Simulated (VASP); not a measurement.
Computed with PBE GGA, VASP's PBE PAW potentials (set 64) (plane waves; VASP).

A VASP calculation is set up with these files.

**POSCAR**
```
CdI2 monolayer
1
    4.3381163355     0.0000000000     0.0000000000
   -2.1690581678     3.7569192585     0.0000000000
    0.0000000000     0.0000000000    21.4595974285
I Cd
2 1
Direct
  0.6666670000   0.3333330000   0.4120250000
  0.3333330000   0.6666670000   0.5879750000
  0.0000000000   0.0000000000   0.5000000000
```

**KPOINTS**
```
kpoints
0
Gamma
  12 12 1
```

**INCAR**
```
SYSTEM = CdI2 monolayer
EDIFFG = -0.03   # ionic stop
ISIF = 4
LASPH = .TRUE.   # aspherical one-centre terms
LWAVE = .TRUE.
ISMEAR = 0   # Gaussian
IBRION = 2   # conjugate gradients
NELM = 100   # most electronic steps
EDIFF = 1E-5
ALGO = Normal
LMAXMIX = 4   # l cut-off of mixed one-centre charges
ENCUT = 400
NSW = 50   # most ionic steps
NELMIN = 4
GGA = PE
SIGMA = 0.05
LCHARG = .FALSE.
PREC = Normal
LREAL = .FALSE.
```

POTCAR, in this order: I Cd (PBE.64 set). Program: vasp_std.

### Question
What will the output report for the number of irreducible k-points (NKPTS), largest plane-wave count, number of space-group operations, FFT grid (NGX, NGY, NGZ)?

### Answer

```json
{
 "number of irreducible k-points (NKPTS)": "19",
 "largest_plane_wave_count": "6377",
 "number_of_space_group_operations": "12",
 "FFT grid (NGX, NGY, NGZ)": "24 × 24 × 108"
}
```

The cell is a sheet with vacuum, built from CdI2 (1T layered).
